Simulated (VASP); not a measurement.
# Ti3WC4 (Pmmm) in VASP: further runs

Ti3WC4 is run at these levels: PBE; tasks: single point.

Everything below comes from runs of VASP 6.6.1. Logs are shortened: lines on timing, memory, paths and dates and some standing lists are left out, and cuts for length are marked.

## (1) The cell of the first run

The structure is orthorhombic, space group Pmmm (No. 47). The conventional cell has a = 3.063 Å, b = 4.325 Å, c = 6.155 Å, α = 90.00°, β = 90.00°, γ = 90.00°. Within 2.9 Å of Ti (site symmetry mm2) lie 6 C at 2.16 to 2.18 Å. Within 2.9 Å of Ti (site symmetry mmm) lie 6 C at 2.16 to 2.17 Å. Within 2.9 Å of W (site symmetry mmm) lie 6 C at 2.16 to 2.17 Å. C (site symmetry mmm) has 6 Ti at 2.16 Å within 2.9 Å. C (site symmetry mm2) has 4 Ti at 2.16 to 2.17 Å and 2 W at 2.17 Å within 2.9 Å. Within 2.9 Å of C (site symmetry mmm) lie 2 W at 2.16 Å and 4 Ti at 2.18 Å.

## (2) Single point, PBE

The input, INCAR:

```
PREC = Accurate
ENCUT = 600
EDIFF = 1E-6
ISMEAR = 0
SIGMA = 0.1
LREAL = F
LASPH = T
NELM = 120
ALGO = Normal
ISIF = 2
LWAVE = F
LCHARG = T
GGA = PE
LELF = T
LVHAR = T
NBANDS = 43
GGA_COMPAT = F
```

The input, KPOINTS:

```
regular mesh
0
Gamma
  6 4 4
```

The input, POSCAR:

```
Ti3WC4
1.0
    3.0633685374      0.0000000000      0.0000000000
    0.0000000000      4.3254379341      0.0000000000
    0.0000000000      0.0000000000      6.1554419782
Ti W C
3 1 4
Direct
    0.5000000000      0.5000000000      0.2522286801
    0.0000000000      0.0000000000      0.5000000000
    0.5000000000      0.5000000000      0.7477713199
    0.0000000000      0.0000000000      0.0000000000
    0.0000000000      0.5000000000      0.5000000000
    0.5000000000      0.0000000000      0.7496983399
    0.0000000000      0.5000000000      0.0000000000
    0.5000000000      0.0000000000      0.2503016601
```

Potentials or basis: VASP PAW PBE potentials, release 64 (Ti_sv, W_sv, C).

Launch:

```bash
$ cat potpaw_PBE.64/Ti_sv/POTCAR potpaw_PBE.64/W_sv/POTCAR potpaw_PBE.64/C/POTCAR > POTCAR
$ mpirun -np 1 vasp_std > vasp.out
```

OUTCAR:

```text
PREC = Accurate
   ENCUT = 600
   EDIFF = 1E-6
   ISMEAR = 0
   LREAL = F
   LASPH = T
   NELM = 120
   ISIF = 2
   GGA = PE

 ion  position               nearest neighbor table
   1  0.500  0.500  0.252-   5 2.16   5 2.16   8 2.16   8 2.16   7 2.18   7 2.18   4 3.07   4 3.07
                             4 3.07   4 3.07
   2  0.000  0.000  0.500-   5 2.16   5 2.16   8 2.17   6 2.17   6 2.17   8 2.17   4 3.08   4 3.08

   3  0.500  0.500  0.748-   5 2.16   5 2.16   6 2.16   6 2.16   7 2.18   7 2.18   4 3.07   4 3.07
                             4 3.07   4 3.07
   4  0.000  0.000  0.000-   7 2.16   7 2.16   8 2.17   6 2.17   6 2.17   8 2.17   3 3.07   3 3.07
                             1 3.07   3 3.07   1 3.07   1 3.07   1 3.07   3 3.07   2 3.08   2 3.08
   5  0.000  0.500  0.500-   1 2.16   3 2.16   1 2.16   3 2.16   2 2.16   2 2.16
   6  0.500  0.000  0.750-   3 2.16   3 2.16   2 2.17   2 2.17   4 2.17   4 2.17
   7  0.000  0.500  0.000-   4 2.16   4 2.16   1 2.18   3 2.18   1 2.18   3 2.18
   8  0.500  0.000  0.250-   1 2.16   1 2.16   2 2.17   2 2.17   4 2.17   4 2.17

  LATTYP: Found a simple orthorhombic cell.
 ALAT       =     3.0633685374
 B/A-ratio  =     1.4119874515
 C/A-ratio  =     2.0093703722

  Lattice vectors:

 A1 = (   3.0633685374,   0.0000000000,   0.0000000000)
 A2 = (   0.0000000000,   4.3254379341,   0.0000000000)
 A3 = (   0.0000000000,   0.0000000000,   6.1554419782)

Analysis of symmetry for initial positions (statically):
=====================================================================
 Subroutine PRICEL returns:
 Original cell was already a primitive cell.

 Routine SETGRP: Setting up the symmetry group for a
 simple orthorhombic supercell.

 Subroutine GETGRP returns: Found  8 space group operations
 (whereof  8 operations were pure point group operations)
 out of a pool of  8 trial point group operations.

The static configuration has the point symmetry D_2h.

Analysis of symmetry for dynamics (positions and initial velocities):
=====================================================================
 Subroutine PRICEL returns:
 Original cell was already a primitive cell.

 Routine SETGRP: Setting up the symmetry group for a
 simple orthorhombic supercell.

 Subroutine GETGRP returns: Found  8 space group operations
 (whereof  8 operations were pure point group operations)
 out of a pool of  8 trial point group operations.

The dynamic configuration has the point symmetry D_2h.

 Subroutine INISYM returns: Found  8 space group operations
 (whereof  8 operations are pure point group operations),
 and found     1 'primitive' translations

----------------------------------------------------------------------------------------

                                     Primitive cell

  volume of cell :      81.5621

  direct lattice vectors                    reciprocal lattice vectors
     3.063368537  0.000000000  0.000000000     0.326438033  0.000000000  0.000000000
     0.000000000  4.325437934  0.000000000     0.000000000  0.231190463  0.000000000
     0.000000000  0.000000000  6.155441978     0.000000000  0.000000000  0.162457871

  length of vectors
     3.063368537  4.325437934  6.155441978     0.326438033  0.231190463  0.162457871

  position of ions in fractional coordinates (direct lattice)
     0.500000000  0.500000000  0.252228680
     0.000000000  0.000000000  0.500000000
     0.500000000  0.500000000  0.747771320
     0.000000000  0.000000000  0.000000000
     0.000000000  0.500000000  0.500000000
     0.500000000  0.000000000  0.749698340
     0.000000000  0.500000000  0.000000000
     0.500000000  0.000000000  0.250301660

  ion indices of the primitive-cell ions
   primitive index   ion index
                 1           1
                 2           2
                 3           3
                 4           4
                 5           5
                 6           6
                 7           7
                 8           8

----------------------------------------------------------------------------------------

 KPOINTS: regular mesh

Automatic generation of k-mesh.
 Grid dimensions read from file:
 generate k-points for:    6    4    4

 Generating k-lattice:

  Cartesian coordinates                     Fractional coordinates (reciprocal lattice)
     0.054406339  0.000000000  0.000000000     0.166666667  0.000000000  0.000000000
     0.000000000  0.057797616  0.000000000     0.000000000  0.250000000  0.000000000
     0.000000000  0.000000000  0.040614468     0.000000000  0.000000000  0.250000000

  Length of vectors
     0.054406339  0.057797616  0.040614468

  Shift w.r.t. Gamma in fractional coordinates (k-lattice)
     0.000000000  0.000000000  0.000000000

 Subroutine IBZKPT returns following result:
 ===========================================

 Found     36 irreducible k-points:

 Following reciprocal coordinates:
            Coordinates               Weight
  0.000000  0.000000  0.000000      1.000000
  0.166667  0.000000  0.000000      2.000000
  0.333333  0.000000  0.000000      2.000000
  0.500000  0.000000  0.000000      1.000000
  0.000000  0.250000  0.000000      2.000000
  0.166667  0.250000  0.000000      4.000000
[... 16 lines left out ...]
  0.333333  0.500000  0.250000      4.000000
  0.500000  0.500000  0.250000      2.000000
 [... further k-points ...]
   k-points           NKPTS =     36   k-points in BZ     NKDIM =     36   number of bands    NBANDS=     43
   number of dos      NEDOS =    301   number of ions     NIONS =      8
   total plane-waves  NPLWV =  43200
   dimension x,y,z NGX =    24 NGY =   36 NGZ =   50
   dimension x,y,z NGXF=    48 NGYF=   72 NGZF=  100
   ions per type =               3   1   4
   NGX,Y,Z   is equivalent  to a cutoff of  13.02, 13.84, 13.50 a.u.
   NGXF,Y,Z  is equivalent  to a cutoff of  26.05, 27.67, 27.01 a.u.
 SYSTEM =  unknown system
   PREC   = accura    normal or accurate (medium, high low for compatibility)
   ISTART =      0    job   : 0-new  1-cont  2-samecut
   ICHARG =      2    charge: 1-file 2-atom 10-const
   ISPIN  =      1    spin polarized calculation?
   LNONCOLLINEAR =      F non collinear calculations
   LSORBIT =      F    spin-orbit coupling
   LASPH  =      T    aspherical Exc in radial PAW
   ENCUT  =  600.0 eV  44.10 Ry    6.64 a.u.   6.12  8.64 12.29*2*pi/ulx,y,z
   NELM   =    120;   NELMIN=  2; NELMDL= -5     # of ELM steps
   EDIFF  = 0.1E-05   stopping-criterion for ELM
   LREAL  =      F    real-space projection
   EDIFFG = 0.1E-04   stopping-criterion for IOM
   NSW    =      0    number of steps for IOM
   IBRION =     -1    ionic relax: 0-MD 1-quasi-New 2-CG
   NFREE  =      0    steps in history (QN), initial steepest desc. (CG)
   ISIF   =      2    stress and relaxation
   ISYM   =      2    0-nonsym 1-usesym 2-fastsym
   POTIM  = 0.5000    time-step for ionic-motion
   TEBEG  =    0.0;   TEEND  =   0.0 temperature during run
   PSTRESS=    0.0 pullay stress
   NELECT =      66.0000    total number of electrons
   NUPDOWN=      -1.0000    fix difference up-down
   EMIN   =  10.00;   EMAX   =-10.00  energy-range for DOS
   EFERMI =   0.00;   METHOD = LEGACY
   ISMEAR =     0;   SIGMA  =   0.10  broadening in eV -4-tet -1-fermi 0-gaus
   EFERMI_NEDOS =   21; number of points for ismear=-14 and -15
   IALGO  =     38    algorithm
   IMIX   =      4    mixing-type and parameters
     AMIX     =   0.40;   BMIX     =  1.00
     AMIX_MAG =   1.60;   BMIX_MAG =  1.00
  volume/ion in A,a.u.               =      10.20        68.80
  Fermi-wavevector in a.u.,A,eV,Ry     =   1.525551  2.882873 31.664902  2.327305
  Thomas-Fermi vector in A             =   2.633705
   LORBIT       =      0    0 simple, 1 ext, 2 COOP (PROOUT), +10 PAW based schemes
   GGA     = PE    functional components
   LHFCALC =     F    Hartree Fock is set to
   AEXX    =    0.0000 exact exchange contribution
   IVDW    =     0    specifies the selected vdW correction
   LEPSILON=     F    determine dielectric tensor
   LRPA    =     F    only Hartree local field effects (RPA)
 non-spin polarized calculation
 Gauss-broadening in eV      SIGMA  =   0.10
  energy-cutoff  :      600.00
  volume of cell :       81.56
 maximum number of plane-waves:      2768
   NGX = 13   NGY = 17   NGZ = 25

 number of electron      66.0000011 magnetization

 Free energy of the ion-electron system (eV)
  ---------------------------------------------------
  ext. energy  EPLUGINS =         0.00000000
  ---------------------------------------------------
  free energy    TOTEN  =       -78.54614951 eV

  energy without entropy =      -78.51846806  energy(sigma->0) =      -78.53230878

 E-fermi :  10.6081     XC(G=0): -12.9935

 val. band max:       10.5922733578   @ k =   0.1667   0.2500   0.2500
 cond. band min:      10.6191414279   @ k =   0.3333   0.2500   0.5000
 fundamental gap:      0.0268680701
 Fermi energy:        10.6080704095

 k-point     1 :       0.0000    0.0000    0.0000
  band No.  band energies     occupation
      1     -64.4639      2.00000
      2     -46.5642      2.00000
      3     -46.5092      2.00000
      4     -46.4940      2.00000
      5     -28.7143      2.00000
      6     -28.6812      2.00000
[... 35 lines left out ...]
     42      12.9108      0.00000
     43      13.0777      0.00000

 k-point     2 :       0.1667    0.0000    0.0000
  band No.  band energies     occupation
      1     -64.4603      2.00000
      2     -46.5536      2.00000
      3     -46.5031      2.00000
      4     -46.4926      2.00000
      5     -28.7054      2.00000
      6     -28.6694      2.00000
[... 35 lines left out ...]
     42      13.2794      0.00000
     43      13.6367      0.00000

 k-point     3 :       0.3333    0.0000    0.0000
  band No.  band energies     occupation
      1     -64.4531      2.00000
      2     -46.5288      2.00000
      3     -46.4931      2.00000
      4     -46.4910      2.00000
      5     -28.8227      2.00000
      6     -28.6874      2.00000
[... 919 lines left out ...]
      6     -28.6952      2.00000
[... 35 lines left out ...]
     42      13.7503      0.00000
     43      13.7892      0.00000

 k-point    24 :       0.5000    0.5000    0.2500
  band No.  band energies     occupation
      1     -64.4495      2.00000
      2     -46.5045      2.00000
      3     -46.5016      2.00000
      4     -46.4881      2.00000
      5     -28.9077      2.00000
      6     -28.6872      2.00000
[... 35 lines left out ...]
     42      13.6362      0.00000
     43      13.7329      0.00000

 [... further k-points ...]
[... 5 lines left out ...]
  --------------------------------------------------------------------------------------
  -------------------------------------------------------------------------------------
  Total        0.0605665      0.0387049      0.1032195      0.0000000      0.0000000      0.0000000
  in kB        1.1897469      0.7603047      2.0276064      0.0000000      0.0000000      0.0000000
  external PRESSURE =       1.3258860 kB  Pullay stress =       0.0000000 kB

 VOLUME and BASIS-vectors are now :
 -----------------------------------------------------------------------------
  energy-cutoff  :      600.00
  volume of cell :       81.56
      direct lattice vectors                 reciprocal lattice vectors
     3.063368537  0.000000000  0.000000000     0.326438033  0.000000000  0.000000000
     0.000000000  4.325437934  0.000000000     0.000000000  0.231190463  0.000000000
     0.000000000  0.000000000  6.155441978     0.000000000  0.000000000  0.162457871

 POSITION                                       TOTAL-FORCE (eV/Angst)
 -----------------------------------------------------------------------------------
      1.53168      2.16272      1.55258         0.000000      0.000000      0.007619
      0.00000      0.00000      3.07772         0.000000     -0.000000      0.000000
      1.53168      2.16272      4.60286         0.000000     -0.000000     -0.007619
      0.00000      0.00000      0.00000         0.000000     -0.000000      0.000000
      0.00000      2.16272      3.07772         0.000000     -0.000000      0.000000
      1.53168      0.00000      4.61472         0.000000     -0.000000     -0.017576
      0.00000      2.16272      0.00000         0.000000     -0.000000      0.000000
      1.53168      0.00000      1.54072         0.000000     -0.000000      0.017576
 -----------------------------------------------------------------------------------
    total drift:                                0.000000     -0.000000      0.000000

  FREE ENERGIE OF THE ION-ELECTRON SYSTEM (eV)
  ---------------------------------------------------
  free  energy   TOTEN  =       -78.5461495132 eV

  energy  without entropy=      -78.5184680557  energy(sigma->0) =      -78.53230878
```

Wall time 7.2 min (1 thread of Oxide Virtual Turin-like, shared host); peak memory 0.25 GiB.

Results:

```
Free energy            : -78.5461 eV
Pressure               : 0.1 GPa
Largest force          : 0.018 eV/Å
Band gap on the k mesh : zero (bands 33 and 34 overlap by 3.06 eV)
```

Forces in eV/Å, atoms in the order of the input:
```
Ti   0.000  0.000  0.008
Ti   0.000  0.000  0.000
Ti   0.000  0.000 -0.008
W    0.000  0.000  0.000
C    0.000  0.000  0.000
C    0.000  0.000 -0.018
C    0.000  0.000  0.000
C    0.000  0.000  0.018
```

Caveat: the k points lie up to 0.36 Å⁻¹ apart, too coarse for converged energies and pressures of a metal; spin-orbit coupling is left out, which moves the levels of the heavy elements.

## (3) Single point, PBE

This run uses another cell than the first one, of 13.92 Å³/atom.

INCAR: that of step 2 with these lines changed.

```diff
@@ -11,6 +11,4 @@
 LWAVE = F
-LCHARG = T
+LCHARG = F
 GGA = PE
-LELF = T
-LVHAR = T
 NBANDS = 43
```

The input, KPOINTS:

```
Automatic mesh
0
Gamma
  6 4 4
```

The input, POSCAR:

```
Ti3WC4
1.0
    3.4021667200      0.0000000000      0.0000000000
    0.0000000000      4.8113903100      0.0000000000
    0.0000000000      0.0000000000      6.8043334300
Ti W C
3 1 4
Direct
    0.5000000000      0.5000000000      0.2500000000
    0.0000000000      0.0000000000      0.5000000000
    0.5000000000      0.5000000000      0.7500000000
    0.0000000000      0.0000000000      0.0000000000
    0.0000000000      0.5000000000      0.5000000000
    0.5000000000      0.0000000000      0.7500000000
    0.0000000000      0.5000000000      0.0000000000
    0.5000000000      0.0000000000      0.2500000000
```

Potentials or basis: VASP PAW PBE potentials, release 64 (Ti_sv, W_sv, C).

Launch:

```bash
$ cat potpaw_PBE.64/Ti_sv/POTCAR potpaw_PBE.64/W_sv/POTCAR potpaw_PBE.64/C/POTCAR > POTCAR
$ mpirun -np 1 vasp_std > vasp.out
```

Run time: 10 min. Hardware: 1 thread of Oxide Virtual Turin-like, shared host; peak memory 0.32 GiB.

Results (log left out):

```yaml
Free_energy: -72.9815 eV
Pressure: -45.7 GPa
Largest_force: 0.690 eV/Å
Band_gap_on_the_k_mesh: zero (bands 33 and 34 overlap by 1.77 eV)
```

Forces on the atoms (eV/Å):
```
Ti   0.000  0.000  0.079
Ti   0.000  0.000  0.000
Ti   0.000  0.000 -0.079
W    0.000  0.000  0.000
C    0.000  0.000  0.000
C    0.000  0.000  0.690
C    0.000  0.000  0.000
C    0.000  0.000 -0.690
```

Stress tensor (GPa, compression positive):
```
-45.98   0.00   0.00
  0.00 -46.51   0.00
  0.00   0.00 -44.74
```

Levels at points of the mesh, in eV from the Fermi level:
```tsv
k point	band 29	band 30	band 31	band 32	band 33	band 34	band 35	band 36	band 37	band 38
(0.00, 0.00, 0.00)	-0.84	-0.83	-0.56	-0.24	-0.18	0.44	0.45	0.60	0.63	0.63
(0.50, 0.00, 0.00)	-2.05	-1.68	-0.89	-0.82	-0.81	-0.74	0.63	0.95	1.06	1.21
(0.00, 0.50, 0.00)	-1.65	-1.14	-1.14	-1.03	-1.03	-0.70	0.64	0.97	1.21	1.26
(0.50, 0.50, 0.00)	-2.71	-2.64	-2.55	-2.51	1.03	1.15	1.18	1.31	1.31	1.38
(0.00, 0.00, 0.50)	-1.74	-1.58	-1.46	-1.31	-0.48	-0.23	0.35	0.41	0.65	0.82
(0.50, 0.00, 0.50)	-2.18	-2.01	-1.94	-1.89	-0.31	0.18	0.19	0.20	1.28	1.57
(0.00, 0.50, 0.50)	-2.31	-2.29	-2.07	-1.75	-0.24	0.50	0.53	0.63	0.88	1.23
(0.50, 0.50, 0.50)	-2.62	-2.43	-2.34	-2.26	0.78	1.01	1.10	1.14	1.16	1.21
```

Caveat: the cell stands under tension; spin-orbit coupling is left out, which moves the levels of the heavy elements.

The gap in the log of VASP goes by the Fermi energy; the results here count the filled bands.